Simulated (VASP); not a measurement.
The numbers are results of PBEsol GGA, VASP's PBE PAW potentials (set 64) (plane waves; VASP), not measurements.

A VASP calculation is set up with these files.

**POSCAR**
```
K
1
   -2.6061491398     2.5540261570     2.5540261570
    2.6061491398    -2.5540261570     2.5540261570
    2.6061491398     2.5540261570    -2.5540261570
K
1
Direct
  0.0000000000   0.0000000000   0.0000000000
```

File KPOINTS:
```
Automatic mesh
0
Gamma
10 10 10
0 0 0
```

### INCAR
```
ALGO  =  Normal
EDIFF  =  1E-7
ENCUT  =  480
GGA  =  PS
ISIF  =  2
ISMEAR  =  1
LASPH  =  T
LCHARG  =  F
LREAL  =  F
LWAVE  =  F
NELM  =  100
PREC  =  Accurate
SIGMA  =  0.1
SYSTEM  =  K
```

POTCAR, in this order: K_sv (PBE.64 set). Program: vasp_std.

The run wrote:

**OUTCAR**
```
 ion  position               nearest neighbor table
   1  0.000  0.000  0.000-
  LATTYP: Found a body centered tetragonal cell.
 ALAT       =     5.1080523140
 C/A-ratio  =     1.0204081633
 Subroutine PRICEL returns:
 Original cell was already a primitive cell.
 Subroutine GETGRP returns: Found 16 space group operations
The static configuration has the point symmetry D_4h.
The dynamic configuration has the point symmetry D_4h.
 Subroutine INISYM returns: Found 16 space group operations
 Subroutine IBZKPT returns following result:
 Found    102 irreducible k-points:

 Following reciprocal coordinates:
            Coordinates               Weight
  0.000000  0.000000  0.000000      1.000000
  0.100000  0.000000  0.000000      4.000000
  0.200000  0.000000  0.000000      4.000000
  0.300000  0.000000  0.000000      4.000000
  0.400000  0.000000  0.000000      4.000000
  0.500000  0.000000  0.000000      2.000000
  0.000000  0.100000  0.000000      8.000000
  0.100000  0.100000  0.000000     16.000000
  0.200000  0.100000  0.000000     16.000000
  0.300000  0.100000 -0.000000     16.000000
  0.400000  0.100000 -0.000000     16.000000
  0.000000  0.200000  0.000000      8.000000
  0.100000  0.200000  0.000000     16.000000
  0.200000  0.200000  0.000000     16.000000
  0.300000  0.200000  0.000000     16.000000
  0.400000  0.200000 -0.000000      8.000000
 -0.100000  0.200000  0.000000      8.000000
  0.000000  0.300000 -0.000000      8.000000
  0.100000  0.300000 -0.000000     16.000000
  0.200000  0.300000  0.000000     16.000000
  0.300000  0.300000 -0.000000     16.000000
 -0.200000  0.300000  0.000000     16.000000
  0.000000  0.400000 -0.000000      8.000000
  0.100000  0.400000 -0.000000     16.000000
...
```

File OSZICAR:
```
       N       E                     dE             d eps       ncg     rms          rms(c)
DAV:   1     0.442615747237E+02    0.44262E+02   -0.36026E+03  1632   0.823E+02
DAV:   2     0.156779481835E+00   -0.44105E+02   -0.43426E+02  1640   0.212E+02
DAV:   3    -0.110351918627E+01   -0.12603E+01   -0.12554E+01  2616   0.334E+01
DAV:   4    -0.113116674223E+01   -0.27648E-01   -0.27612E-01  2536   0.371E+00
DAV:   5    -0.113144749087E+01   -0.28075E-03   -0.28075E-03  2800   0.244E-01    0.217E+00
DAV:   6    -0.112917327934E+01    0.22742E-02   -0.40063E-03  2632   0.530E-01    0.141E+00
DAV:   7    -0.112864347565E+01    0.52980E-03   -0.70272E-03  2464   0.641E-01    0.967E-02
DAV:   8    -0.112863111150E+01    0.12364E-04   -0.52396E-04  2592   0.298E-01    0.281E-02
DAV:   9    -0.112864493316E+01   -0.13822E-04   -0.18835E-05  2536   0.415E-02    0.187E-02
DAV:  10    -0.112864427956E+01    0.65360E-06   -0.39677E-06  2672   0.173E-02    0.274E-03
DAV:  11    -0.112864403646E+01    0.24310E-06   -0.11644E-07  2288   0.435E-03    0.146E-04
DAV:  12    -0.112864403478E+01    0.16837E-08   -0.13648E-09  1760   0.288E-04
   1 F= -.11286440E+01 E0= -.11283512E+01  d E =-.878476E-03
```

**OUTCAR**
```
------------------------ aborting loop because EDIFF is reached ----------------------------------------
  FORCE on cell =-STRESS in cart. coord.  units (eV):
  Direction    XX          YY          ZZ          XY          YZ          ZX
  --------------------------------------------------------------------------------------
  Total        0.0846033      0.0617093      0.0617093      0.0000000      0.0000000     -0.0000000
  in kB        1.9933692      1.4539559      1.4539559      0.0000000      0.0000000     -0.0000000
  external PRESSURE =       1.6337603 kB  Pullay stress =       0.0000000 kB
  volume of cell :       68.00
      direct lattice vectors                 reciprocal lattice vectors
    -2.606149140  2.554026157  2.554026157     0.000000000  0.195769334  0.195769334
     2.606149140 -2.554026157  2.554026157     0.191853947  0.000000000  0.195769334
     2.606149140  2.554026157 -2.554026157     0.191853947  0.195769334  0.000000000
 POSITION                                       TOTAL-FORCE (eV/Angst)
 -----------------------------------------------------------------------------------
      0.00000      0.00000      0.00000         0.000000      0.000000      0.000000
 -----------------------------------------------------------------------------------
    total drift:                                0.000000      0.000000      0.000000
  FREE ENERGIE OF THE ION-ELECTRON SYSTEM (eV)
  ---------------------------------------------------
  free  energy   TOTEN  =        -1.1286440348 eV

  energy  without entropy=       -1.1277655590  energy(sigma->0) =       -1.12835121
```
(Selected blocks of OUTCAR.)

### OUTCAR
```
 val. band max:       -0.0290083061   @ k =   0.2000   0.5000   0.0000

 cond. band min:       0.0045610253   @ k =   0.2000   0.3000   0.0000


 Fermi energy:         0.0022872034

 k-point     1 :       0.0000    0.0000    0.0000
  band No.  band energies     occupation
      1     -31.9394      2.00000
      2     -15.4426      2.00000
      3     -15.4426      2.00000
      4     -15.4421      2.00000
      5      -2.2659      2.00000
      6       4.3433      0.00000
      7       4.3433      0.00000
      8       4.4471      0.00000

 k-point     2 :       0.1000    0.0000    0.0000
  band No.  band energies     occupation
      1     -31.9388      2.00000
      2     -15.4514      2.00000
      3     -15.4451      2.00000
      4     -15.4427      2.00000
      5      -2.1315      2.00000
      6       4.1690      0.00000
      7       4.2386      0.00000
      8       4.4516      0.00000

 k-point     3 :       0.2000    0.0000    0.0000
  band No.  band energies     occupation
      1     -31.9372      2.00000
      2     -15.4743      2.00000
      3     -15.4529      2.00000
      4     -15.4429      2.00000
      5      -1.7382      2.00000
      6       3.4998      0.00000
      7       3.7984      0.00000
      8       4.7717      0.00000

 k-point     4 :       0.3000    0.0000    0.0000
  band No.  band energies     occupation
      1     -31.9353      2.00000
      2     -15.5022      2.00000
      3     -15.4625      2.00000
      4     -15.4432      2.00000
      5      -1.1156      2.00000
      6       2.5643      0.00000
      7       3.4405      0.00000
      8       5.2900      0.00000

 k-point     5 :       0.4000    0.0000    0.0000
  band No.  band energies     occupation
      1     -31.9338      2.00000
      2     -15.5244      2.00000
      3     -15.4702      2.00000
      4     -15.4435      2.00000
      5      -0.3142      2.00007
      6       1.6040     -0.00000
      7       3.1993      0.00000
...
```

The compound is K in the bcc structure. This cell was compressed by 2% along y and z on purpose. The pressure still comes out larger along x, which wasn't compressed: at 0.1 eV smearing the 10×10×10 mesh is too coarse for the small stress differences of so soft a metal, so their size and sign can't be trusted.
